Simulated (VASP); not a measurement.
Given:

```yaml
crystal:
  lattice:
    - [5.01260, 0.00000, 0.00000]
    - [0.00000, 7.08889, 0.00000]
    - [0.00000, 0.00000, 30.22827]
  atoms:
    - { symbol: Ba, position: [0.00000, 0.00000, 0.29851] }
    - { symbol: Ba, position: [0.50000, 0.50000, 0.37150] }
    - { symbol: Ba, position: [0.00000, 0.00000, 0.46012] }
    - { symbol: Ba, position: [0.50000, 0.50000, 0.53988] }
    - { symbol: Ba, position: [0.00000, 0.00000, 0.62850] }
    - { symbol: Ba, position: [0.50000, 0.50000, 0.70149] }
    - { symbol: Te, position: [0.50000, 0.00000, 0.37404] }
    - { symbol: Te, position: [0.00000, 0.50000, 0.29305] }
    - { symbol: Te, position: [0.50000, 0.00000, 0.54096] }
    - { symbol: Te, position: [0.00000, 0.50000, 0.45904] }
    - { symbol: Te, position: [0.50000, 0.00000, 0.70695] }
    - { symbol: Te, position: [0.00000, 0.50000, 0.62596] }
```

Calculation: PBE GGA, VASP's PBE PAW potentials (set 64) (plane waves; VASP 6.6.1). Settings: PREC = Normal, 400 eV cut-off, 4×3×1 Γ-centred mesh, Gaussian smearing of 0.050 eV, potentials Ba_sv Te.

### Question
What does the run give for the energy per atom (σ→0)?

### Answer

- energy per atom (σ→0): -4.131 eV/atom

Total energies compare only between runs with the same potentials, cut-off and functional.

The cell is a thin slab with vacuum, built from BaTe (rock salt): (110) face.
